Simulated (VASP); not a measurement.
Level of theory: PBE GGA, VASP's PBE PAW potentials (set 64) (plane waves; VASP).

The input files of a VASP run:

### INCAR
```
! general
SYSTEM   =  GaAs
PREC     =  Accurate
ENCUT    =  400
LREAL    =  .FALSE.
LASPH    =  .TRUE.

! electronic loop
EDIFF    =  1E-8
NELM     =  100
ALGO     =  Normal
LMAXMIX  =  4

! smearing
ISMEAR   =  0
SIGMA    =  0.05

! functional
GGA      =  PE

! ions
IBRION   =  1
NSW      =  30
ISIF     =  2
EDIFFG   =  -0.001

! output
LWAVE    =  .FALSE.
LCHARG   =  .FALSE.
```

KPOINTS:
```
Automatic mesh
0
Gamma
 7 7 7
0 0 0
```

**POSCAR**
```
GaAs
1
    0.0000000000     2.8898878761     2.8898878761
    2.8898878761     0.0000000000     2.8898878761
    2.8898878761     2.8898878761     0.0000000000
Ga As
1 1
Direct
  0.0000000000   0.0000000000   0.0000000000
  0.2500000000   0.2500000000   0.2500000000
```

POTCAR, in this order: Ga_d As (PBE.64 set). Program: vasp_std.

The run wrote:

### OSZICAR
```
       N       E                     dE             d eps       ncg     rms          rms(c)
DAV:   1     0.721237070749E+02    0.72124E+02   -0.81484E+03   520   0.159E+03
DAV:   2    -0.254434500884E+01   -0.74668E+02   -0.72129E+02   560   0.286E+02
DAV:   3    -0.831148511894E+01   -0.57671E+01   -0.57424E+01   680   0.710E+01
DAV:   4    -0.840864272018E+01   -0.97158E-01   -0.97135E-01   553   0.105E+01
DAV:   5    -0.841071427949E+01   -0.20716E-02   -0.20714E-02   656   0.130E+00    0.272E+00
DAV:   6    -0.827596054734E+01    0.13475E+00   -0.25844E-01   801   0.904E+00    0.163E+00
DAV:   7    -0.826061815489E+01    0.15342E-01   -0.64879E-02   651   0.194E+00    0.559E-01
DAV:   8    -0.826147924601E+01   -0.86109E-03   -0.10032E-02   610   0.138E+00    0.885E-02
DAV:   9    -0.826189296129E+01   -0.41372E-03   -0.10862E-03   639   0.492E-01    0.576E-02
DAV:  10    -0.826195920562E+01   -0.66244E-04   -0.79415E-05   654   0.899E-02    0.307E-02
DAV:  11    -0.826201750229E+01   -0.58297E-04   -0.92845E-05   555   0.802E-02    0.439E-03
DAV:  12    -0.826201783803E+01   -0.33574E-06   -0.17348E-06   638   0.191E-02    0.162E-03
DAV:  13    -0.826201833349E+01   -0.49546E-06   -0.73712E-07   580   0.701E-03    0.612E-04
DAV:  14    -0.826201830635E+01    0.27141E-07   -0.28069E-08   590   0.211E-03    0.486E-04
DAV:  15    -0.826201833668E+01   -0.30331E-07   -0.52554E-09   385   0.496E-04    0.339E-05
DAV:  16    -0.826201834372E+01   -0.70345E-08   -0.57637E-10   290   0.240E-04
   1 F= -.82620183E+01 E0= -.82618987E+01  d E =-.826202E+01
```

OUTCAR:
```
------------------------ aborting loop because EDIFF is reached ----------------------------------------
  FORCE on cell =-STRESS in cart. coord.  units (eV):
  Direction    XX          YY          ZZ          XY          YZ          ZX
  --------------------------------------------------------------------------------------
  Total       -0.3155233     -0.3155233     -0.3155233      0.0000000      0.0000000     -0.0000000
  in kB      -10.4729501    -10.4729501    -10.4729501      0.0000000      0.0000000     -0.0000000
  external PRESSURE =     -10.4729501 kB  Pullay stress =       0.0000000 kB
  volume of cell :       48.27
      direct lattice vectors                 reciprocal lattice vectors
     0.000000000  2.889887876  2.889887876    -0.173017093  0.173017093  0.173017093
     2.889887876  0.000000000  2.889887876     0.173017093 -0.173017093  0.173017093
     2.889887876  2.889887876  0.000000000     0.173017093  0.173017093 -0.173017093
  FREE ENERGIE OF THE ION-ELECTRON SYSTEM (eV)
  ---------------------------------------------------
  free  energy   TOTEN  =        -8.2620183437 eV

  energy  without entropy=       -8.2617791166  energy(sigma->0) =       -8.26189873

 reached required accuracy - stopping structural energy minimisation
```
(Selected blocks of OUTCAR.)

The compound is GaAs in the zinc blende structure. This cell is one point of a volume scan, at 1.02 of the reference volume.
